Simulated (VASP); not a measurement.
Calculation: PBE GGA, VASP's PBE PAW potentials (set 64) (plane waves; VASP).

Input for VASP

POSCAR:
```
Ho
1
    1.7920320000    -3.0155200000     0.0000000000
    1.7920320000     3.0155200000     0.0000000000
    0.0000000000     0.0000000000     5.7339500000
Ho
2
Direct
  0.3333330000   0.6666670000   0.2500000000
  0.6828340000   0.3495000000   0.7500000000
```

### KPOINTS
```
Automatic mesh
0
Gamma
11 11 6
0 0 0
```

### INCAR
```
# general
SYSTEM  = Ho
PREC    = Accurate
ENCUT   = 400   # plane-wave cut-off (eV)
LREAL   = .FALSE.
LASPH   = .TRUE.   # aspherical one-centre terms

# electronic loop
EDIFF   = 1E-6
NELM    = 100
ALGO    = Normal
IMIX    = 4
AMIX    = 1.0
BMIX    = 1.0
LMAXMIX = 6   # l cut-off of mixed one-centre charges

# smearing
ISMEAR  = 1
SIGMA   = 0.1

# functional
GGA     = PE

# ions
ISIF    = 2

# output
LWAVE   = .FALSE.
LCHARG  = .FALSE.
```

POTCAR, in this order: Ho_3 (PBE.64 set). Program: vasp_std.

The 4f electrons are frozen in the core of the lanthanide potential, so 4f levels and their magnetism are missing.

Q: Estimate the energy per atom (σ→0), largest force, band gap (on the k-mesh).

A: 
The energy per atom (σ→0) comes out as -4.504 eV/atom and the band gap (on the k-mesh) is none (metal, semimetal or under 0.01 eV). The largest force is 0.075 eV/Å.

**OSZICAR**
```
...
DAV:   5    -0.899709049865E+01   -0.44304E-02   -0.44135E-02 10680   0.176E+00    0.240E+01
DAV:   6    -0.899878087462E+01   -0.16904E-02   -0.97355E-02 10499   0.390E+00    0.118E+01
DAV:   7    -0.900789697170E+01   -0.91161E-02   -0.67256E-03 10265   0.914E-01    0.359E-01
DAV:   8    -0.900740972439E+01    0.48725E-03   -0.25937E-03 10708   0.629E-01    0.875E-02
DAV:   9    -0.900740209684E+01    0.76276E-05   -0.15113E-04 10391   0.152E-01    0.395E-02
DAV:  10    -0.900740575348E+01   -0.36566E-05   -0.90423E-06 10479   0.361E-02    0.138E-02
DAV:  11    -0.900740531419E+01    0.43929E-06   -0.69813E-07  5777   0.219E-02
   1 F= -.90074053E+01 E0= -.90077682E+01  d E =0.108878E-02
```

The crystal is Ho in a distorted hcp structure: the lattice is strained in the basal plane, which breaks its hexagonal symmetry, and the atoms are displaced from their ideal sites. Neither was relaxed at this level. The run is one of a series of settings (AMIX = 1.0, BMIX = 1.0, IMIX = 4 against the base run), some of them coarse on purpose.
